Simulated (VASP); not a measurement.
Computed with PBEsol GGA, VASP's PBE PAW potentials (set 64) (plane waves; VASP).

Input for VASP

INCAR:
```
# general
SYSTEM  = Yb
PREC    = Accurate
ENCUT   = 520
LREAL   = .False.
LASPH   = .True.

# electronic loop
EDIFF   = 1E-7   # SCF stop (eV)
NELM    = 100
ALGO    = Normal   # blocked Davidson
LMAXMIX = 6   # l cut-off of mixed one-centre charges

# smearing
ISMEAR  = 0   # Gaussian
SIGMA   = 0.05   # width (eV)

# functional
GGA     = PS   # PBEsol

# ions
ISIF    = 2

# output
LWAVE   = .False.
LCHARG  = .False.
```

File POSCAR:
```
Yb
1
    0.0000000000     2.6908468526     2.6908468526
    2.6908468526     0.0000000000     2.6908468526
    2.6908468526     2.6908468526     0.0000000000
Yb
1
Direct
  0.0000000000   1.0000000000   0.0000000000
```

**KPOINTS**
```
Automatic mesh
0
Gamma
9 9 9
0 0 0
```

POTCAR, in this order: Yb_2 (PBE.64 set). Program: vasp_std.

Output

File OSZICAR:
```
       N       E                     dE             d eps       ncg     rms          rms(c)
DAV:   1     0.239922900387E+01    0.23992E+01   -0.43909E+03   624   0.869E+02
DAV:   2    -0.170939428393E+01   -0.41086E+01   -0.40952E+01   728   0.489E+01
DAV:   3    -0.172974940104E+01   -0.20355E-01   -0.20355E-01   760   0.403E+00
DAV:   4    -0.172979448024E+01   -0.45079E-04   -0.45079E-04   848   0.164E-01
DAV:   5    -0.172979449284E+01   -0.12599E-07   -0.12608E-07   680   0.256E-03    0.786E+00
DAV:   6    -0.173764601210E+01   -0.78515E-02   -0.83838E-04   688   0.284E-01    0.471E+00
DAV:   7    -0.174237247022E+01   -0.47265E-02   -0.19262E-03   680   0.441E-01    0.377E-02
DAV:   8    -0.174236140152E+01    0.11069E-04   -0.44700E-05   664   0.672E-02    0.166E-02
DAV:   9    -0.174236156418E+01   -0.16266E-06   -0.70118E-06   760   0.251E-02    0.305E-03
DAV:  10    -0.174236099883E+01    0.56535E-06   -0.15837E-06   608   0.998E-03    0.342E-03
DAV:  11    -0.174236103807E+01   -0.39235E-07   -0.99606E-08   520   0.268E-03
   1 F= -.17423610E+01 E0= -.17423499E+01  d E =-.222719E-04
```

OUTCAR:
```
------------------------ aborting loop because EDIFF is reached ----------------------------------------
  FORCE on cell =-STRESS in cart. coord.  units (eV):
  Direction    XX          YY          ZZ          XY          YZ          ZX
  --------------------------------------------------------------------------------------
  Total       -0.1894808     -0.1894808     -0.1894808     -0.0000000      0.0000000     -0.0000000
  in kB       -7.7907418     -7.7907418     -7.7907418     -0.0000000      0.0000000     -0.0000000
  external PRESSURE =      -7.7907418 kB  Pullay stress =       0.0000000 kB
  volume of cell :       38.97
      direct lattice vectors                 reciprocal lattice vectors
     0.000000000  2.690846853  2.690846853    -0.185815109  0.185815109  0.185815109
     2.690846853  0.000000000  2.690846853     0.185815109 -0.185815109  0.185815109
     2.690846853  2.690846853  0.000000000     0.185815109  0.185815109 -0.185815109
 POSITION                                       TOTAL-FORCE (eV/Angst)
 -----------------------------------------------------------------------------------
      0.00000      0.00000      0.00000         0.000000      0.000000      0.000000
 -----------------------------------------------------------------------------------
    total drift:                               -0.000000     -0.000000     -0.000000
  FREE ENERGIE OF THE ION-ELECTRON SYSTEM (eV)
  ---------------------------------------------------
  free  energy   TOTEN  =        -1.7423610381 eV

  energy  without entropy=       -1.7423387661  energy(sigma->0) =       -1.74234990
```
(Selected blocks of OUTCAR.)

The 4f electrons are frozen in the core of the lanthanide potential, so the 4f levels are missing from the bands. In divalent Yb the 4f shell is full and carries no moment.

The compound is Yb in the fcc structure. This cell is one point of a volume scan, at 1.06 of the reference volume.
